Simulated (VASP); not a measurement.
Level of theory: r2SCAN meta-GGA, VASP's PBE PAW potentials (set 64) (plane waves; VASP 6.6.1).

Input for VASP

**INCAR**
```
EDIFFG=-0.02
ISIF=3
SYSTEM=ZrSe2
PREC=Accurate
LMAXMIX=4
METAGGA=R2SCAN
EDIFF=1E-6   ! SCF stop (eV)
SIGMA=0.05   ! width (eV)
NELM=100   ! most electronic steps
LCHARG=.False.
LMIXTAU=.True.
LREAL=.False.
ISMEAR=0
IBRION=2   ! conjugate gradients
NSW=60   ! most ionic steps
LASPH=.True.   ! aspherical one-centre terms
LWAVE=.False.
ALGO=Normal
ENCUT=400   ! plane-wave cut-off (eV)
```

File KPOINTS:
```
K-points
0
Gamma
6 6 4
```

File POSCAR:
```
ZrSe2
1.0
  1.8751738649  -3.2478966312   0.0000000000
  1.8751738649   3.2478966312   0.0000000000
  0.0000000000   0.0000000000   6.1563761000
Zr Se
1 2
direct
  0.0000000000   1.0000000000   0.0000000000
  0.3333330000   0.6666670000   0.2558871914
  0.6666670000   0.3333330000   0.7441128086
```

POTCAR, in this order: Zr_sv Se (PBE.64 set). Program: vasp_std.

Energy and stress use the plane-wave basis of the starting cell.

Task: What does the run give for the energy per atom (σ→0), volume per atom, band gap (on the k-mesh)?

Result: 
- energy per atom (σ→0) = -18.699 eV/atom
- band gap (on the k-mesh) = 0.76 eV
- volume per atom = 26.74 Å^3/atom

### OSZICAR
```
...
DAV:   4    -0.560967191192E+02    0.16538E-03   -0.16073E-03  1096   0.331E-01    0.761E-02
DAV:   5    -0.560963946945E+02    0.32442E-03   -0.25145E-03   944   0.409E-01    0.549E-02
DAV:   6    -0.560972262822E+02   -0.83159E-03   -0.63360E-04   784   0.238E-01    0.281E-02
DAV:   7    -0.560972204964E+02    0.57858E-05   -0.94498E-05  1152   0.775E-02    0.136E-02
DAV:   8    -0.560972418278E+02   -0.21331E-04   -0.39178E-05   952   0.604E-02    0.316E-03
DAV:   9    -0.560972555819E+02   -0.13754E-04   -0.10304E-05   960   0.323E-02    0.379E-03
DAV:  10    -0.560972556729E+02   -0.90926E-07   -0.65163E-07   448   0.940E-03
  11 F= -.56097256E+02 E0= -.56097256E+02  d E =-.438195E-03
```

The compound is ZrSe2 in the 1T layered structure. This run relaxes it. Symmetry was kept, so distortions that lower it aren't found. The start is the result of an earlier pass.
